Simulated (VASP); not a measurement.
OSZICAR of a VASP run on CeO2 (space group Fm-3m):

### OSZICAR
```
       N       E                     dE             d eps       ncg     rms          rms(c)
DAV:   1     0.139307789674E+03    0.13931E+03   -0.63897E+03  1512   0.816E+02
DAV:   2    -0.150374380511E+02   -0.15435E+03   -0.15052E+03  2384   0.226E+02
DAV:   3    -0.304432384824E+02   -0.15406E+02   -0.13504E+02  1696   0.823E+01
DAV:   4    -0.310072880101E+02   -0.56405E+00   -0.56400E+00  2568   0.149E+01
DAV:   5    -0.310251086518E+02   -0.17821E-01   -0.17820E-01  2296   0.218E+00    0.358E+01
DAV:   6    -0.290216189061E+02    0.20035E+01   -0.22566E+01  2224   0.303E+01    0.138E+01
DAV:   7    -0.290876823874E+02   -0.66063E-01   -0.30971E+01  2216   0.421E+01    0.166E+01
DAV:   8    -0.281699617181E+02    0.91772E+00   -0.46097E+00  2240   0.160E+01    0.640E-01
DAV:   9    -0.281843118538E+02   -0.14350E-01   -0.25453E-01  2264   0.334E+00    0.759E-01
DAV:  10    -0.281792947291E+02    0.50171E-02   -0.46662E-02  2488   0.149E+00    0.257E-01
DAV:  11    -0.281794751908E+02   -0.18046E-03   -0.57605E-04  2016   0.176E-01    0.206E-01
DAV:  12    -0.281793598088E+02    0.11538E-03   -0.26017E-03  2328   0.340E-01    0.499E-02
DAV:  13    -0.281793597850E+02    0.23756E-07   -0.11559E-04  1952   0.871E-02    0.317E-02
DAV:  14    -0.281793643103E+02   -0.45253E-05   -0.72564E-05  2576   0.578E-02    0.189E-02
DAV:  15    -0.281793605717E+02    0.37386E-05   -0.18505E-05  2160   0.293E-02    0.521E-03
DAV:  16    -0.281793605401E+02    0.31596E-07   -0.91312E-07  1040   0.735E-03
   1 F= -.28179361E+02 E0= -.28179361E+02  d E =-.224899E-18
```

Q: Which electronic solver shows in the log?

A: It is blocked Davidson (ALGO = Normal, or the opening steps of other solvers). The INCAR had ALGO = Normal.

Q: How was spin treated?

A: Without spin polarisation: there is no mag entry.

Q: Can the final energy be trusted as converged?

A: Only in the electronic loop: self-consistency was reached, but the cutoff of 200 eV (400 eV in the base run) is far too low for an oxide, so the energy is not converged with the basis. The loop stopped with EDIFF = 1E-6, NELM = 100 (PBEsol GGA, plane waves, VASP's PBE PAW potentials (set 64)).

The structure comes from a computed database's CeO2 entry; how it stands against other phases isn't given here. The cell was not relaxed at this level. The run is one of a series of settings (ENCUT = 200 against the base run), some of them coarse on purpose. The run is not spin-polarised, so no magnetic state was tried.
